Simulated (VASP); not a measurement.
# Li3In (Fm-3m) in VASP: a series of runs

Li3In is run at these levels: PBEsol; tasks: relaxation of cell and atoms.

All numbers are computed with VASP 6.6.1; they aren't measurements. Logs are shortened: lines on timing, memory, paths and dates and some standing lists are left out, and cuts for length are marked.

### 1 The cell of the first run

Symmetry: Fm-3m, No. 225, cubic system. The conventional cell has a = 6.590 Å, b = 6.590 Å, c = 6.590 Å, α = 90.00°, β = 90.00°, γ = 90.00°. In (site symmetry m-3m) has 14 Li at 2.85 to 3.29 Å within 3.8 Å. Within 3.8 Å of Li (site symmetry m-3m) lie 8 Li at 2.85 Å and 6 In at 3.29 Å. Within 3.8 Å of Li (site symmetry -43m) lie 4 In at 2.85 Å and 10 Li at 2.85 to 3.29 Å.

### 2 Relaxation of cell and atoms, PBEsol, target pressure 40 GPa, at which the enthalpy is minimised

INCAR

```
SYSTEM = Li3In
PREC = Accurate ; ENCUT = 750
EDIFF = 1E-7 ; ISMEAR = 1
SIGMA = 0.1 ; LREAL = .False.
LASPH = .True. ; NELM = 120
ALGO = Normal ; ISIF = 3
LWAVE = .False. ; LCHARG = .False.
GGA = PS ; IBRION = 2
NSW = 80 ; EDIFFG = -0.01
PSTRESS = 400.0 ; GGA_COMPAT = .False.
NELMIN = 4
```

KPOINTS

```
Automatic mesh
0
Gamma
  6 6 6
  0 0 0
```

POSCAR

```
Li3In
1.0
    0.0000000000      3.2950000000      3.2950000000
    3.2950000000      0.0000000000      3.2950000000
    3.2950000000      3.2950000000      0.0000000000
In Li
1 3
Direct
    0.0000000000      0.0000000000      0.0000000000
    0.5000000000      0.5000000000      0.5000000000
    0.2500000000      0.2500000000      0.2500000000
    0.7500000000      0.7500000000      0.7500000000
```

Potentials or basis: VASP PAW PBE potentials, release 64 (In_d, Li_sv).

Launch:

```sh
$ cat potpaw_PBE.64/In_d/POTCAR potpaw_PBE.64/Li_sv/POTCAR > POTCAR
$ mpirun -np 1 vasp_std > vasp.out
```

OUTCAR:

```text
SYSTEM = Li3In
   PREC = Accurate
   ENCUT = 750
   EDIFF = 1E-7
   ISMEAR = 1
   LREAL = .False.
   LASPH = .True.
   NELM = 120
   ISIF = 3
   GGA = PS
   IBRION = 2
   NSW = 80
   EDIFFG = -0.01
   PSTRESS = 400.0
   NELMIN = 4

 ion  position               nearest neighbor table
   1  0.000  0.000  0.000-   4 2.85   4 2.85   4 2.85   3 2.85   4 2.85   3 2.85   3 2.85   3 2.85
                             2 3.29   2 3.29   2 3.29   2 3.29   2 3.29   2 3.29
   2  0.500  0.500  0.500-   1 3.29   1 3.29   1 3.29   1 3.29   1 3.29   1 3.29
   3  0.250  0.250  0.250-   1 2.85   1 2.85   1 2.85   1 2.85
   4  0.750  0.750  0.750-   1 2.85   1 2.85   1 2.85   1 2.85

  LATTYP: Found a face centered cubic cell.
 ALAT       =     6.5900000000

  Lattice vectors:

 A1 = (   0.0000000000,   3.2950000000,   3.2950000000)
 A2 = (   3.2950000000,   0.0000000000,   3.2950000000)
 A3 = (   3.2950000000,   3.2950000000,   0.0000000000)

Analysis of symmetry for initial positions (statically):
=====================================================================
 Subroutine PRICEL returns:
 Original cell was already a primitive cell.

 Routine SETGRP: Setting up the symmetry group for a
 face centered cubic supercell.

 Subroutine GETGRP returns: Found 48 space group operations
 (whereof 48 operations were pure point group operations)
 out of a pool of 48 trial point group operations.

The static configuration has the point symmetry O_h .

Analysis of symmetry for dynamics (positions and initial velocities):
=====================================================================
 Subroutine PRICEL returns:
 Original cell was already a primitive cell.

 Routine SETGRP: Setting up the symmetry group for a
 face centered cubic supercell.

 Subroutine GETGRP returns: Found 48 space group operations
 (whereof 48 operations were pure point group operations)
 out of a pool of 48 trial point group operations.

The dynamic configuration has the point symmetry O_h .

 Subroutine INISYM returns: Found 48 space group operations
 (whereof 48 operations are pure point group operations),
 and found     1 'primitive' translations

----------------------------------------------------------------------------------------

                                     Primitive cell

  volume of cell :      71.5478

  direct lattice vectors                    reciprocal lattice vectors
     0.000000000  3.295000000  3.295000000    -0.151745068  0.151745068  0.151745068
     3.295000000  0.000000000  3.295000000     0.151745068 -0.151745068  0.151745068
     3.295000000  3.295000000  0.000000000     0.151745068  0.151745068 -0.151745068

  length of vectors
     4.659833688  4.659833688  4.659833688     0.262830168  0.262830168  0.262830168

  position of ions in fractional coordinates (direct lattice)
     0.000000000  0.000000000  0.000000000
     0.500000000  0.500000000  0.500000000
     0.250000000  0.250000000  0.250000000
     0.750000000  0.750000000  0.750000000

  ion indices of the primitive-cell ions
   primitive index   ion index
                 1           1
                 2           2
                 3           3
                 4           4

----------------------------------------------------------------------------------------

 KPOINTS: Automatic mesh

Automatic generation of k-mesh.
 Grid dimensions read from file:
 generate k-points for:    6    6    6

 Generating k-lattice:

  Cartesian coordinates                     Fractional coordinates (reciprocal lattice)
    -0.025290845  0.025290845  0.025290845     0.166666667  0.000000000  0.000000000
     0.025290845 -0.025290845  0.025290845     0.000000000  0.166666667  0.000000000
     0.025290845  0.025290845 -0.025290845     0.000000000  0.000000000  0.166666667

  Length of vectors
     0.043805028  0.043805028  0.043805028

  Shift w.r.t. Gamma in fractional coordinates (k-lattice)
     0.000000000  0.000000000  0.000000000

 Subroutine IBZKPT returns following result:
 ===========================================

 Found     16 irreducible k-points:

 Following reciprocal coordinates:
            Coordinates               Weight
  0.000000  0.000000  0.000000      1.000000
  0.166667  0.000000  0.000000      8.000000
  0.333333  0.000000  0.000000      8.000000
  0.500000  0.000000  0.000000      4.000000
  0.166667  0.166667  0.000000      6.000000
  0.333333  0.166667  0.000000     24.000000
[... 8 lines left out ...]
 -0.333333  0.333333  0.166667     24.000000
 -0.333333  0.500000  0.166667     12.000000
   k-points           NKPTS =     16   k-points in BZ     NKDIM =     16   number of bands    NBANDS=     15
   number of dos      NEDOS =    301   number of ions     NIONS =      4
   total plane-waves  NPLWV =  74088
   dimension x,y,z NGX =    42 NGY =   42 NGZ =   42
   dimension x,y,z NGXF=    84 NGYF=   84 NGZF=   84
   ions per type =               1   3
   NGX,Y,Z   is equivalent  to a cutoff of  14.98, 14.98, 14.98 a.u.
   NGXF,Y,Z  is equivalent  to a cutoff of  29.97, 29.97, 29.97 a.u.
 SYSTEM =  Li3In
   PREC   = accura    normal or accurate (medium, high low for compatibility)
   ISTART =      0    job   : 0-new  1-cont  2-samecut
   ICHARG =      2    charge: 1-file 2-atom 10-const
   ISPIN  =      1    spin polarized calculation?
   LNONCOLLINEAR =      F non collinear calculations
   LSORBIT =      F    spin-orbit coupling
   LASPH  =      T    aspherical Exc in radial PAW
   ENCUT  =  750.0 eV  55.12 Ry    7.42 a.u.  10.41 10.41 10.41*2*pi/ulx,y,z
   NELM   =    120;   NELMIN=  4; NELMDL= -5     # of ELM steps
   EDIFF  = 0.1E-06   stopping-criterion for ELM
   LREAL  =      F    real-space projection
   EDIFFG = -.1E-01   stopping-criterion for IOM
   NSW    =     80    number of steps for IOM
   IBRION =      2    ionic relax: 0-MD 1-quasi-New 2-CG
   NFREE  =      1    steps in history (QN), initial steepest desc. (CG)
   ISIF   =      3    stress and relaxation
   ISYM   =      2    0-nonsym 1-usesym 2-fastsym
   POTIM  = 0.5000    time-step for ionic-motion
   TEBEG  =    0.0;   TEEND  =   0.0 temperature during run
   PSTRESS=  400.0 pullay stress
   NELECT =      22.0000    total number of electrons
   NUPDOWN=      -1.0000    fix difference up-down
   EMIN   =  10.00;   EMAX   =-10.00  energy-range for DOS
   EFERMI =   0.00;   METHOD = LEGACY
   ISMEAR =     1;   SIGMA  =   0.10  broadening in eV -4-tet -1-fermi 0-gaus
   EFERMI_NEDOS =   21; number of points for ismear=-14 and -15
   IALGO  =     38    algorithm
   IMIX   =      4    mixing-type and parameters
     AMIX     =   0.40;   BMIX     =  1.00
     AMIX_MAG =   1.60;   BMIX_MAG =  1.00
  volume/ion in A,a.u.               =      17.89       120.71
  Fermi-wavevector in a.u.,A,eV,Ry     =   1.104970  2.088090 16.612138  1.220958
  Thomas-Fermi vector in A             =   2.241450
   LORBIT       =      0    0 simple, 1 ext, 2 COOP (PROOUT), +10 PAW based schemes
   GGA     = PS    functional components
   LHFCALC =     F    Hartree Fock is set to
   AEXX    =    0.0000 exact exchange contribution
   IVDW    =     0    specifies the selected vdW correction
   LEPSILON=     F    determine dielectric tensor
   LRPA    =     F    only Hartree local field effects (RPA)
 conjugate gradient relaxation of ions
 non-spin polarized calculation
 Methfessel and Paxton  Order N= 1 SIGMA  =   0.10
  energy-cutoff  :      750.00
  volume of cell :       71.55
 maximum number of plane-waves:      3383
 NGX is ok and might be reduce to    42
   NGX = 21   NGY = 21   NGZ = 21

--------------------------------------- Ionic step        1  -------------------------------------------

 number of electron      21.9999992 magnetization

 Free energy of the ion-electron system (eV)
  ---------------------------------------------------
  ext. energy  EPLUGINS =         0.00000000
  ---------------------------------------------------
  free energy    TOTEN  =        -9.89638330 eV

  energy without entropy =       -9.88965326  energy(sigma->0) =       -9.89413996

 E-fermi :   3.3944     XC(G=0):  -8.7153

 val. band max:        3.3699820017   @ k =   0.5000   0.3333   0.1667
 cond. band min:       3.4138643425   @ k =  -0.1667   0.1667   0.0000
 fundamental gap:      0.0438823408
 Fermi energy:         3.3943878417

 k-point     1 :       0.0000    0.0000    0.0000
  band No.  band energies     occupation
      1     -42.2168      2.00000
      2     -41.8816      2.00000
      3     -41.8737      2.00000
      4     -10.6976      2.00000
      5     -10.6976      2.00000
      6     -10.6976      2.00000
      7     -10.6578      2.00000
      8     -10.6578      2.00000
      9      -3.2000      2.00000
     10       5.6158      0.00000
     11       5.6158      0.00000
     12       5.6158      0.00000
     13       6.9757      0.00000
     14       6.9757      0.00000
     15       6.9757      0.00000

 k-point     2 :       0.1667    0.0000    0.0000
  band No.  band energies     occupation
      1     -42.2165      2.00000
      2     -41.8812      2.00000
      3     -41.8743      2.00000
      4     -10.6947      2.00000
      5     -10.6941      2.00000
      6     -10.6941      2.00000
      7     -10.6579      2.00000
      8     -10.6579      2.00000
      9      -2.9940      2.00000
     10       3.6269     -0.00487
     11       5.1628     -0.00000
     12       5.1628     -0.00000
     13       7.5569      0.00000
     14       7.5585      0.00000
     15       7.5585      0.00000
[... 432 lines left out ...]
 POSITION                                       TOTAL-FORCE (eV/Angst)
 -----------------------------------------------------------------------------------
      0.00000      0.00000      0.00000         0.000000      0.000000     -0.000000
      2.75622      2.75622      2.75622         0.000000     -0.000000     -0.000000
      1.37811      1.37811      1.37811        -0.000000     -0.000000     -0.000000
      4.13433      4.13433      4.13433         0.000000      0.000000      0.000000
 -----------------------------------------------------------------------------------
    total drift:                               -0.000000     -0.000000      0.000000

  FREE ENERGIE OF THE ION-ELECTRON SYSTEM (eV)
  ---------------------------------------------------
  free  energy   TOTEN  =        -7.5842800511 eV

  energy  without entropy=       -7.5817151417  energy(sigma->0) =       -7.58342508

  enthalpy is  TOTEN    =         2.8706762088 eV   P V=       10.4549562600

--------------------------------------- Ionic step        6  -------------------------------------------

 number of electron      21.9999996 magnetization

 Free energy of the ion-electron system (eV)
  ---------------------------------------------------
  ext. energy  EPLUGINS =         0.00000000
  ---------------------------------------------------
  free energy    TOTEN  =        -7.54633715 eV

  energy without entropy =       -7.54381925  energy(sigma->0) =       -7.54549785

 E-fermi :   7.5866     XC(G=0): -10.8617

 val. band max:        7.5412019280   @ k =  -0.1667   0.1667   0.0000
 cond. band min:       7.5886159278   @ k =   0.5000   0.3333   0.1667
 fundamental gap:      0.0474139998
 Fermi energy:         7.5865961425

 k-point     1 :       0.0000    0.0000    0.0000
  band No.  band energies     occupation
      1     -37.3497      2.00000
      2     -37.1480      2.00000
      3     -37.0917      2.00000
      4      -7.0010      2.00000
      5      -7.0010      2.00000
      6      -7.0010      2.00000
      7      -6.8465      2.00000
      8      -6.8465      2.00000
      9      -0.5853      2.00000
     10      10.9771      0.00000
     11      10.9771      0.00000
     12      10.9771      0.00000
     13      12.3204      0.00000
     14      12.3204      0.00000
     15      12.3204      0.00000

 k-point     2 :       0.1667    0.0000    0.0000
  band No.  band energies     occupation
      1     -37.3336      2.00000
      2     -37.1532      2.00000
      3     -37.1015      2.00000
      4      -6.9821      2.00000
      5      -6.9821      2.00000
      6      -6.9789      2.00000
      7      -6.8487      2.00000
      8      -6.8487      2.00000
      9      -0.3175      2.00000
     10       8.1016     -0.00000
     11      10.1558      0.00000
     12      10.1558      0.00000
     13      13.4151      0.00000
     14      13.4151      0.00000
     15      13.8886      0.00000
[... 263 lines left out ...]
 VOLUME and BASIS-vectors are now :
 -----------------------------------------------------------------------------
  energy-cutoff  :      750.00
  volume of cell :       41.72
      direct lattice vectors                 reciprocal lattice vectors
    -0.000000000  2.752860222  2.752860222    -0.181629273  0.181629273  0.181629273
     2.752860222 -0.000000000  2.752860222     0.181629273 -0.181629273  0.181629273
     2.752860222  2.752860222 -0.000000000     0.181629273  0.181629273 -0.181629273

 POSITION                                       TOTAL-FORCE (eV/Angst)
 -----------------------------------------------------------------------------------
      2.75286      2.75286     -0.00000        -0.000000     -0.000000      0.000000
      2.75286      2.75286      2.75286         0.000000     -0.000000      0.000000
      1.37643      1.37643      1.37643        -0.000000     -0.000000     -0.000000
      4.12929      4.12929      4.12929         0.000000      0.000000      0.000000
 -----------------------------------------------------------------------------------
    total drift:                               -0.000000      0.000000      0.000000

  FREE ENERGIE OF THE ION-ELECTRON SYSTEM (eV)
  ---------------------------------------------------
  free  energy   TOTEN  =        -7.5463371545 eV

  energy  without entropy=       -7.5438192509  energy(sigma->0) =       -7.54549785

  enthalpy is  TOTEN    =         2.8704043155 eV   P V=       10.4167414700

 reached required accuracy - stopping structural energy minimisation
```

Wall time 1.8 min (1 thread of Intel Xeon 6975P-C (Granite Rapids), shared host); peak memory 0.29 GiB.

What came out:

```yaml
Free_energy: -7.5463 eV
Relaxed_volume: 10.43 Å³/atom
Relaxed_cell: a = 3.893 Å, b = 3.893 Å, c = 3.893 Å, α = 60.00°, β = 60.00°, γ = 60.00°
Space_group_after_relaxing_to_0.1_Å: Fm-3m (No. 225)
Energy_change_on_relaxing_the_run_minimises_the_enthalpy: +587.5 meV/atom
Ionic_steps: 6
Pressure_after_relaxing: 40.0 GPa
Band_gap_on_the_k_mesh: zero (bands 11 and 12 overlap by 5.23 eV)
```

Step by step:
| step | energy change (eV) | largest force (eV/Å) | pressure (GPa) | volume (Å³) |
| --- | --- | --- | --- | --- |
| 1 | 0.0000 | 0.0000 | -0.26 | 71.55 |
| 2 | 4.9888 | 0.0000 | 79.87 | 34.37 |
| 3 | 2.3293 | 0.0000 | 39.68 | 41.81 |
| 4 | 2.4535 | 0.0000 | 41.52 | 41.32 |
| 5 | 2.3121 | 0.0000 | 39.44 | 41.88 |
| 6 | 2.3500 | 0.0000 | 39.99 | 41.72 |

Final structure:
```yaml
crystal:
  lattice:
    - [0.00000, 2.75286, 2.75286]
    - [2.75286, 0.00000, 2.75286]
    - [2.75286, 2.75286, 0.00000]
  atoms:
    - { symbol: In, position: [0.00000, 0.00000, 0.00000] }
    - { symbol: Li, position: [0.50000, 0.50000, 0.50000] }
    - { symbol: Li, position: [0.25000, 0.25000, 0.25000] }
    - { symbol: Li, position: [0.75000, 0.75000, 0.75000] }
```

Caveat: the cell is relaxed towards a set pressure, so the run minimises the enthalpy, not the energy; the volume moved by over 15 % at a fixed basis, so the end points are rough; the PAW data sets were made with another functional, which shifts forces and pressure a little; spin-orbit coupling is left out, which moves the levels of the heavy elements.

[end of part 1 of 2]
